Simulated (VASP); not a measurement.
Elastic constants (GPa) of a crystal from PBEsol GGA, VASP's PBE PAW potentials (set 64) run with VASP 6.6.1:

|  | xx | yy | zz | yz | xz | xy |
|---|---|---|---|---|---|---|
| xx | 351.8 | 78.0 | 78.0 | 0.0 | 0.0 | 0.0 |
| yy | 78.0 | 351.8 | 78.0 | 0.0 | 0.0 | 0.0 |
| zz | 78.0 | 78.0 | 351.8 | 0.0 | 0.0 | 0.0 |
| yz | 0.0 | 0.0 | 0.0 | 114.6 | 0.0 | 0.0 |
| xz | 0.0 | 0.0 | 0.0 | 0.0 | 114.6 | 0.0 |
| xy | 0.0 | 0.0 | 0.0 | 0.0 | 0.0 | 114.6 |

The 4f electrons are frozen in the core of the lanthanide potential, so 4f levels, which can set the real gap, and their magnetism are missing. Finite-difference elastic constants of metals are sensitive to mesh and smearing; shear constants can be off by tens of GPa.

Q: Work out the Voigt, Reuss and Hill moduli, Young's modulus and Poisson's ratio.

A: All eigenvalues are positive (smallest 114.6 GPa), so the crystal is stable against small homogeneous strains. K_V = (C11+C22+C33+2(C12+C13+C23))/9 = (1055.4 + 2×234.0)/9 = 169.3 GPa; G_V = (1055.4 − 234.0 + 3×343.8)/15 = 123.5 GPa. From the compliances, K_R = 169.3 GPa and G_R = 122.6 GPa. Hill: K = 169.3 GPa, G = 123.1 GPa, E = 9KG/(3K+G) = 297.2 GPa, ν = (3K−2G)/(2(3K+G)) = 0.207. K/G = 1.38, below Pugh's 1.75; universal anisotropy A^U = 0.04.

Q: With a density of 9.52 g/cm³, what are the mean sound speeds?

A: v_l = √((K+4G/3)/ρ) = 5.92 km/s and v_t = √(G/ρ) = 3.60 km/s. The crystal is GdN (rock salt), cubic.

The compound is GdN in the rock salt structure. It was relaxed first with its symmetry kept. In this calculation, without spin polarisation, its three zone-centre optical modes are imaginary (48i cm⁻¹), so despite the positive elastic eigenvalues the structure is a saddle point at this level, not a minimum.
